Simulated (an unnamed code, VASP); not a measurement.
## Te2Mo (MoTe2 monolayer) in two plane-wave programs

Aim: how closely do two programs agree when they are given the same cell, functional and k mesh?

Calculated with the unnamed code; plane waves, with VASP 6.6.1 beside it; band structure at PBE and single point at PBE.

## 1. Set-up

The cell holds 3 atoms: 1 Mo and 2 Te. Cell: a = 3.550 Å, b = 3.550 Å, c = 12.000 Å, α = 90.0°, β = 90.0°, γ = 120.0°. Vacuum lies along c.

## 2. The unnamed code: band structure, PBE

The unnamed code runs on its default PAW (the set named soft_2) files.

Levels along a path test the potential and the projectors away from the mesh points.

File input.yaml:

```yaml
crystal:
  lattice:
    - [3.55, 0.0, 0.0]
    - [-1.775, 3.0743901834, 0.0]
    - [0.0, 0.0, 12.0]
  atoms:
    - { symbol: Mo, position: [0.3333333333, 0.6666666667, 0.5] }
    - { symbol: Te, position: [0.6666666667, 0.3333333333, 0.6508765971] }
    - { symbol: Te, position: [0.6666666667, 0.3333333333, 0.3491234029] }
hamiltonian:
  xc: pbe
  pseudopotentials: { kind: paw }
kpoints:
  mp_grid: { grid: [9, 9, 1] }
  band_path:
    path:
      - [0.0, 0.0, 0.0]
      - [0.13636, 0.0, 0.0]
      - [0.31818, 0.0, 0.0]
      - [0.5, 0.0, 0.0]
      - [0.4697, 0.06061, 0.0]
      - [0.40909, 0.18182, 0.0]
      - [0.34848, 0.30303, 0.0]
      - [0.30303, 0.30303, 0.0]
      - [0.18182, 0.18182, 0.0]
      - [0.06061, 0.06061, 0.0]
      - [0.0, 0.0, 0.0]
      - [0.0, 0.0, 0.18182]
      - [0.0, 0.0, 0.36364]
      - [0.0, 0.0, 0.5]
      - [0.13636, 0.0, 0.5]
      - [0.31818, 0.0, 0.5]
      - [0.5, 0.0, 0.5]
      - [0.4697, 0.06061, 0.5]
      - [0.40909, 0.18182, 0.5]
      - [0.34848, 0.30303, 0.5]
      - [0.33333, 0.33333, 0.5]
      - [0.30303, 0.30303, 0.5]
      - [0.18182, 0.18182, 0.5]
      - [0.06061, 0.06061, 0.5]
      - [0.5, 0.0, 0.5]
      - [0.5, 0.0, 0.31818]
      - [0.5, 0.0, 0.13636]
      - [0.5, 0.0, 0.0]
      - [0.33333, 0.33333, 0.13636]
      - [0.33333, 0.33333, 0.31818]
      - [0.33333, 0.33333, 0.5]
    npoints: 1
scf:
  occupations: { method: gaussian, width: 0.01 }
  n_extra_bands: 7
output:
  forces: true
  eigenvalues: true
```

Command:

```
> dft run input.yaml --threads 2 --pin off --max-ram 4608MiB --backend cpu --events-out ev --progress --plain --runs-dir out
```

Numbers of over 12 decimals in the logs are rounded to 6 here.

The program printed:

```text
scf.n_extra_bands = 7 over 23 filled bands (N_el = 46.0): the run solves 30 bands
Engine: dft, aarch64-unknown-linux-gnu
Pseudopotentials: kind: paw
Pseudopotential: Mo, paw, valence charge 14, recommended cutoff 420 eV (normal), Mo.paw
Pseudopotential: Te, paw, valence charge 16, recommended cutoff 420 eV (normal), Te.paw
Functional definition: PBE
  parameter kappa = 0.804
  parameter beta = 0.066725
  exchange = pbe_x(kappa = kappa, mu = beta*pi^2/3)
  correlation = pbe_c(beta = beta)
Crystal: 3 atoms, lattice volume = 130.969 Å³
Basis set: ecut = 420 eV, 2543 PW (Γ), exchange–correlation on 48×48×162 points (8 copies of the dense FFT grid, shifted against one another)
Bands: 30, of which v1, the nominal top of the filled ones, is band 23 counted from 1 (22 counted from 0)
Symmetry: 12 space group operations
Space group: P-6m2 (ITA 187), of the structure as read, at distance tolerance 5.1e-5 Å
k-points: 12 of 81 (time reversal used)
Non-local potential: Mo, projectors of the file, l = 0: 3, l = 1: 2, l = 2: 2, l = 3: 1
Non-local potential: Te, projectors of the file, l = 0: 2, l = 1: 2, l = 2: 2, l = 3: 2
PAW form: soft (Blöchl's): semilocal exchange-correlation on the pseudo side does not see the compensation charge
PAW one-centre angular grid: Mo, 590 points (default); XC on 64 Gauss nodes
PAW one-centre angular grid: Te, 590 points (default); XC on 64 Gauss nodes
Initial density: superposition of atomic densities (neutral atoms: chi_scale 0, normalization atom), corrected by the library's trained network
Initial wavefunctions: pseudopotential atomic-orbital guess
Functional: x = pbe(κ = 0.804, μ = 0.219515), c = pbe(β = 0.066725)
SCF iter   1: F=—  HF=-18916.720691 eV  |F-HF|=—  |Δ(HF+E_count)|=         —  Δρ=3.63e-3  dr2=6.08e-3  ethr=1.77e-3  ⟨swp⟩=8.1  Hψ=1785  notcnv=0
preconditioner: auto → Resta (q_TF=auto, 2.292 Å⁻¹)  ε∞=3.8  [insulator: Δε(μ)=1.105 eV  Ē_g=8.220 eV  σ=0.010 eV  W_gap=1.00  n_scr=26 (ndim 8)  ℏωp=13.8 eV  f_vac=0.412  D(μ)=0.00/eV (n_scr^D=0)  ε∞_Penn≈3.8  vacuum switching on, ρ_ref=4.9e-3 e/Å³]
SCF iter   2: F=—  HF=-18916.725502 eV  |F-HF|=—  |Δ(HF+E_count)|=   4.81e-3  Δρ=2.00e-3  dr2=1.85e-3  ethr=1.32e-5  ⟨swp⟩=3.7  Hψ=865  notcnv=0  defer=27
SCF iter   3: F=—  HF=-18916.727908 eV  |F-HF|=—  |Δ(HF+E_count)|=   2.41e-3  Δρ=2.89e-4  dr2=2.57e-4  ethr=4.02e-6  ⟨swp⟩=3.0  Hψ=514  notcnv=0  defer=27
SCF iter   4: F=—  HF=-18916.727940 eV  |F-HF|=—  |Δ(HF+E_count)|=   3.15e-5  Δρ=2.49e-4  dr2=2.15e-4  ethr=5.59e-7  ⟨swp⟩=3.0  Hψ=666  notcnv=0  defer=27
SCF iter   5: F=—  HF=-18916.727915 eV  |F-HF|=—  |Δ(HF+E_count)|=   2.42e-5  Δρ=5.85e-5  dr2=5.53e-6  ethr=4.68e-7  ⟨swp⟩=1.9  Hψ=345  notcnv=0  defer=27
SCF iter   6: F=—  HF=-18916.727918 eV  |F-HF|=—  |Δ(HF+E_count)|=   2.31e-6  Δρ=1.87e-5  dr2=9.04e-7  ethr=1.20e-8  ⟨swp⟩=2.0  Hψ=462  notcnv=0  defer=27
SCF iter   7: F=—  HF=-18916.727918 eV  |F-HF|=—  |Δ(HF+E_count)|=   3.92e-7  Δρ=5.72e-6  dr2=1.78e-7  ethr=1.97e-9  ⟨swp⟩=2.0  Hψ=447  notcnv=0  defer=27
SCF iter   8: F=-18916.727918 eV  HF=-18916.727918 eV  |F-HF|=6.37e-9  |Δ(HF+E_count)|=   1.56e-8  Δρ=1.08e-6  dr2=2.87e-9  ethr=2.17e-10  ⟨swp⟩=11.7  Hψ=1525  notcnv=0
SCF 1 converged in 8 iterations: F = -18916.727918 eV  dr2 = 2.87e-9
  greatest PAW one-centre occupation: 0.998 electrons in one spin orbital (limit 2), on the Mo atom at site 0 (counted from 0), in its partial waves of l = 0
NSCF: frozen V_eff on 31 k-points
SCF converged after 8 iterations
Free energy (F): -18916.727918 eV
Harris-Foulkes:  -18916.727918 eV  (|F-HF|=6.37e-9)
Internal energy: -18916.727918 eV  (E = F + TS)
E sigma→0 (E₀):  -18916.727918 eV
Fermi energy:    5.519209 eV
--- Per-component energies (eV) ---
  E_band       = -907.746148
  E_kinetic    = 802.816257
  E_local      = -13263.768422  (includes V_loc(G=0)·N_el)
  E_nonlocal   = -476.426312
  E_hartree    = 6686.015699
  E_xc         = -431.995659
  E_vxc        = -437.213603  (∫ρ·V_xc dr)
  E_paw        = -12526.921807  (= ΣΔE_a)
  E_vpaw       = -905.181145  (= ΣTr[D̂ρ^β])
  E_aug_tail   = -0.000313  (compensation charges beyond the density's cutoff)
  E_ewald      = 293.552639
  E_smearing   = -0.000000  (= −TS)
  E_closure    = 0.000000  (closes the sum)
  Σ components = -18916.727918   (vs F -18916.727918, Δ=0.00e0)
--- Forces (eV/Å), atoms counted from 1 ---
  atom   1  Mo    -0.00000000    -0.00000000     0.00000000
  atom   2  Te     0.00000000     0.00000000    -0.00953431
  atom   3  Te     0.00000000     0.00000000     0.00953431
  max |Σ_I F_I| component: 6.94e-18 eV/Å
--- Band table (eV; the first three rows and the last of 12) ---
  k-point 0: bands = [... 19 lower, 3.3456, 4.1105, 4.1105, 4.5012, 8.0253, 8.0253, 8.2938, 8.2938, ... 3 higher]
  k-point 1: bands = [... 19 lower, 3.4817, 3.8958, 4.2155, 4.4817, 7.4348, 7.4441, 7.9521, 8.1601, ... 3 higher]
  k-point 2: bands = [... 19 lower, 3.4323, 3.8474, 3.9423, 4.2809, 6.5540, 7.1142, 7.2761, 8.3974, ... 3 higher]
  k-point 11: bands = [... 19 lower, 2.0527, 2.0620, 3.2396, 4.9742, 6.0643, 6.8413, 7.4767, 8.9888, ... 3 higher]
```

Run time: 10 s. Hardware: 2 threads of Arm Neoverse N1, shared host; peak memory 0.36 GiB.

## 3. VASP: band structure, PBE

The same cell, functional, mesh and smearing now go to VASP, with its own data sets and cutoff.

Lines of VASP's logs that name or quote its potential files are left out.

File INCAR:

```
SYSTEM = Te2Mo
PREC = Accurate
ENCUT = 370
EDIFF = 1E-08
NELM = 100
ISMEAR = 0
SIGMA = 0.01
LREAL = .FALSE.
ALGO = Normal
GGA = PE
NBANDS = 19
LASPH = .TRUE.
LORBIT = 11
LWAVE = .TRUE.
LCHARG = .FALSE.
KPAR = 8
```

File POSCAR:

```
Te2Mo
1.0
    3.5500000000      0.0000000000      0.0000000000
   -1.7750000000      3.0743901834      0.0000000000
    0.0000000000      0.0000000000     12.0000000000
Mo Te
1 2
Direct
    0.3333333333      0.6666666667      0.5000000000
    0.6666666667      0.3333333333      0.6508765971
    0.6666666667      0.3333333333      0.3491234029
```

File KPOINTS:

```
Automatic mesh
0
Gamma
9 9 1
0 0 0
```

File KPOINTS_OPT:

```
Line mode
12
Line-mode
Reciprocal
  0.00000000   0.00000000   0.00000000 GAMMA
  0.50000000   0.00000000   0.00000000 M

  0.50000000   0.00000000   0.00000000 M
  0.33333333   0.33333333   0.00000000 K

  0.33333333   0.33333333   0.00000000 K
  0.00000000   0.00000000   0.00000000 GAMMA

  0.00000000   0.00000000   0.00000000 GAMMA
  0.00000000   0.00000000   0.50000000 A

  0.00000000   0.00000000   0.50000000 A
  0.50000000   0.00000000   0.50000000 L

  0.50000000   0.00000000   0.50000000 L
  0.33333333   0.33333333   0.50000000 H

  0.33333333   0.33333333   0.50000000 H
  0.00000000   0.00000000   0.50000000 A

  0.50000000   0.00000000   0.50000000 L
  0.50000000   0.00000000   0.00000000 M

  0.33333333   0.33333333   0.00000000 K
  0.33333333   0.33333333   0.50000000 H
```

The projector-augmented-wave data sets are Mo_sv_GW and Te_GW (PBE family, release 64).

Command:

```
> mpirun -np 8 vasp_std
```

The program printed:

```text
[banner, memory and clock lines left out]
running    8 mpi-ranks, on    1 nodes
 distrk:  each k-point on    1 cores,    8 groups
 distr:  one band on    1 cores,    1 groups

 POSCAR found type information on POSCAR MoTe
 POSCAR found :  2 types and       3 ions
|                                                                             |
|           W    W    AA    RRRRR   N    N  II  N    N   GGGG   !!!           |
|           W    W   A  A   R    R  NN   N  II  NN   N  G    G  !!!           |
|           W    W  A    A  R    R  N N  N  II  N N  N  G       !!!           |
|           W WW W  AAAAAA  RRRRR   N  N N  II  N  N N  G  GGG   !            |
|           WW  WW  A    A  R   R   N   NN  II  N   NN  G    G                |
|           W    W  A    A  R    R  N    N  II  N    N   GGGG   !!!           |
|                                                                             |
|     For optimal performance we recommend to set                             |
|       NCORE = 2 up to number-of-cores-per-socket                            |
|     NCORE specifies how many cores store one orbital (NPAR=cpu/NCORE).      |
|     This setting can greatly improve the performance of VASP for DFT.       |
|     The default, NCORE=1 might be grossly inefficient on modern             |
|     multi-core architectures or massively parallel machines. Do your        |
|     Unfortunately you need to use the default for GW and RPA                |
|     calculations (for HF NCORE is supported but not extensively tested      |
|     yet).                                                                   |
|                                                                             |

 LDA part: xc-table for (Slater+PW92), standard interpolation
 POSCAR, INCAR and KPOINTS ok, starting setup
 FFT: planning ... GRIDC
 FFT: planning ... GRID_SOFT
 FFT: planning ... GRID
 WAVECAR not read
 entering main loop
       N       E                     dE             d eps       ncg     rms          rms(c)
DAV:   1     0.164464518850E+03    0.16446E+03   -0.11009E+04   560   0.892E+02
DAV:   2    -0.435173582969E+01   -0.16882E+03   -0.16513E+03   679   0.329E+02
DAV:   3    -0.204074640845E+02   -0.16056E+02   -0.15911E+02   680   0.936E+01
DAV:   4    -0.211588443509E+02   -0.75138E+00   -0.74661E+00   792   0.249E+01
DAV:   5    -0.211749323241E+02   -0.16088E-01   -0.16056E-01   685   0.341E+00    0.876E+00
DAV:   6    -0.200888487097E+02    0.10861E+01   -0.30118E+01   727   0.343E+01    0.626E+00
DAV:   7    -0.188794312811E+02    0.12094E+01   -0.95198E+00   694   0.194E+01    0.238E+00
DAV:   8    -0.188268950920E+02    0.52536E-01   -0.63290E-01   650   0.573E+00    0.530E-01
DAV:   9    -0.188205688370E+02    0.63263E-02   -0.36634E-02   712   0.168E+00    0.213E-01
DAV:  10    -0.188188157242E+02    0.17531E-02   -0.81044E-03   701   0.820E-01    0.734E-02
DAV:  11    -0.188186359821E+02    0.17974E-03   -0.16210E-03   688   0.347E-01    0.578E-02
DAV:  12    -0.188184685604E+02    0.16742E-03   -0.13836E-03   657   0.231E-01    0.395E-02
DAV:  13    -0.188185829923E+02   -0.11443E-03   -0.37575E-04   582   0.161E-01    0.146E-02
DAV:  14    -0.188186141733E+02   -0.31181E-04   -0.30459E-05   560   0.436E-02    0.508E-03
DAV:  15    -0.188186190065E+02   -0.48331E-05   -0.61060E-06   647   0.165E-02    0.213E-03
DAV:  16    -0.188186201505E+02   -0.11440E-05   -0.90794E-07   598   0.520E-03    0.584E-04
DAV:  17    -0.188186202059E+02   -0.55396E-07   -0.11603E-07   690   0.209E-03    0.208E-04
DAV:  18    -0.188186201979E+02    0.79763E-08   -0.10045E-08   488   0.598E-04
   1 F= -.18818620E+02 E0= -.18818620E+02  d E =-.157489-132
 Start KPOINTS_OPT (optional k-point list driver)
k-point batch [1-12\108]
       N       E                     dE             ncg
DAV:   1    -0.194192280235E+04   -0.60542E+04      592
DAV:   2    -0.386622732305E+04   -0.19243E+04      688
DAV:   3    -0.408105278421E+04   -0.21483E+03      704
DAV:   4    -0.409170446480E+04   -0.10652E+02      736
DAV:   5    -0.409191296710E+04   -0.20850E+00      668
DAV:   6    -0.409192179101E+04   -0.88239E-02      784
DAV:   7    -0.409192194708E+04   -0.15607E-03      661
DAV:   8    -0.409192195660E+04   -0.95266E-05      728
DAV:   9    -0.409192195675E+04   -0.14096E-06      661
DAV:  10    -0.409192195675E+04   -0.86052E-08      605
[...]
k-point batch [97-108\108]
       N       E                     dE             ncg
DAV:   1    -0.217189092528E+04   -0.12043E+05      592
DAV:   2    -0.397896275472E+04   -0.18071E+04      654
DAV:   3    -0.415214524915E+04   -0.17318E+03      704
DAV:   4    -0.416110244173E+04   -0.89572E+01      736
DAV:   5    -0.416138994400E+04   -0.28750E+00      681
DAV:   6    -0.416139948177E+04   -0.95378E-02      716
DAV:   7    -0.416139985650E+04   -0.37473E-03      686
DAV:   8    -0.416139987048E+04   -0.13986E-04      719
DAV:   9    -0.416139987090E+04   -0.41231E-06      668
DAV:  10    -0.416139987091E+04   -0.11673E-07      583
DAV:  11    -0.416139987091E+04   -0.13379E-08      526
 writing wavefunctions
```

Parts of OUTCAR (step 3):

```text
ion  position               nearest neighbor table
   1  0.333  0.667  0.500-   2 2.73   3 2.73   2 2.73   3 2.73   2 2.73   3 2.73
   2  0.667  0.333  0.651-   1 2.73   1 2.73   1 2.73   3 3.62
   3  0.667  0.333  0.349-   1 2.73   1 2.73   1 2.73   2 3.62

  LATTYP: Found a hexagonal cell.
 ALAT       =     3.5500000000
 C/A-ratio  =     3.3802816901

 Subroutine GETGRP returns: Found 12 space group operations
 (whereof 12 operations were pure point group operations)

The static configuration has the point symmetry D_3h.

 Found     12 irreducible k-points:

   k-points           NKPTS =     12   k-points in BZ     NKDIM =     12   number of bands    NBANDS=     19

   dimension x,y,z NGX =    24 NGY =   24 NGZ =   80
   dimension x,y,z NGXF=    48 NGYF=   48 NGZF=  160

   ENCUT  =  370.0 eV  27.19 Ry    5.21 a.u.   5.57  5.57 18.82*2*pi/ulx,y,z

   NELECT =      26.0000    total number of electrons

 k-points in reciprocal lattice and weights: Automatic mesh
   0.00000000  0.00000000  0.00000000       0.012
   0.11111111 -0.00000000  0.00000000       0.074
   0.22222222  0.00000000  0.00000000       0.074
   0.33333333 -0.00000000  0.00000000       0.074
   0.44444444  0.00000000  0.00000000       0.074
   0.11111111  0.11111111  0.00000000       0.074
   0.22222222  0.11111111  0.00000000       0.148
   0.33333333  0.11111111  0.00000000       0.148
   0.44444444  0.11111111  0.00000000       0.074
   0.22222222  0.22222222  0.00000000       0.074
   0.33333333  0.22222222  0.00000000       0.148
   0.33333333  0.33333333  0.00000000       0.025

 average (electrostatic) potential at core
       1-104.1297       2 -91.6746       3 -91.6746

 E-fermi :   2.6505

 k-point     1 :       0.0000    0.0000    0.0000
  band No.  band energies     occupation
    ...
      9       0.8454      2.00000
     10       0.8454      2.00000
     11       1.6105      2.00000
     12       1.6105      2.00000
     13       2.0068      2.00000
     14       5.5319      0.00000
     15       5.5319      0.00000
     16       5.8037      0.00000
     17       5.8037      0.00000
     18       6.3289      0.00000
    ...

 k-point     2 :       0.1111   -0.0000    0.0000
  band No.  band energies     occupation
    ...
      9       0.4765      2.00000
     10       0.9817      2.00000
     11       1.3959      2.00000
     12       1.7203      2.00000
     13       1.9874      2.00000
     14       4.9404      0.00000
     15       4.9526      0.00000
     16       5.4611      0.00000
     17       5.6673      0.00000
     18       6.6066      0.00000
    ...

 k-point     3 :       0.2222    0.0000    0.0000
  band No.  band energies     occupation
    ...
      9      -0.2047      2.00000
     10       0.9326      2.00000
     11       1.3482      2.00000
     12       1.4536      2.00000
     13       1.7859      2.00000
     14       4.0604      0.00000
     15       4.6176      0.00000
     16       4.7834      0.00000
     17       5.9058      0.00000
     18       7.1026      0.00000
    ...

  Total       -0.0790772     -0.0790772     -0.1386213      0.0000000      0.0000000      0.0000000
  in kB       -0.9673710     -0.9673710     -1.6957892      0.0000000      0.0000000      0.0000000
  external PRESSURE =      -1.2101771 kB  Pullay stress =       0.0000000 kB

  energy-cutoff  :      370.00
  volume of cell :      130.97
      direct lattice vectors                 reciprocal lattice vectors
     3.550000000  0.000000000  0.000000000     0.281690141  0.162633879  0.000000000
    -1.775000000  3.074390183  0.000000000     0.000000000  0.325267757  0.000000000
     0.000000000  0.000000000 12.000000000     0.000000000  0.000000000  0.083333333

 POSITION                                       TOTAL-FORCE (eV/Angst)
 -----------------------------------------------------------------------------------
     -0.00000      2.04959      6.00000        -0.000000     -0.000000     -0.000000
      1.77500      1.02480      7.81052         0.000000      0.000000     -0.020205
      1.77500      1.02480      4.18948         0.000000     -0.000000      0.020205
 -----------------------------------------------------------------------------------
    total drift:                                0.000001     -0.000001     -0.000000

  FREE ENERGIE OF THE ION-ELECTRON SYSTEM (eV)
  ---------------------------------------------------
  free  energy   TOTEN  =       -18.8186201979 eV

  energy  without entropy=      -18.8186201979  energy(sigma->0) =      -18.81862020

 total charge
# of ion       s       p       d       f       tot
--------------------------------------------------
    1        2.089   5.986   3.128   0.012  11.215
    2        1.606   2.530   0.112   0.000   4.248
    3        1.606   2.530   0.112   0.000   4.248
--------------------------------------------------
tot          5.301  11.046   3.351   0.012  19.710

[... 3 further parts left out ...]
```

This run has no spin polarisation, so a moment on Mo, if there is one, isn't seen.

(Continued in part 2 of 2.)

[Lines on the potential files, build, host, timing and source positions are cut from VASP's logs without a mark.]

[Logs are printed without paths, hosts, clocks, repeated set-up lines and the standing remarks that a program may print on its own settings, such as how far it seeks lower states.]

[Hosts, paths, dates, database ids (printed as entryN), source tags and the programs' standing remarks are cut or masked in the printed files.]
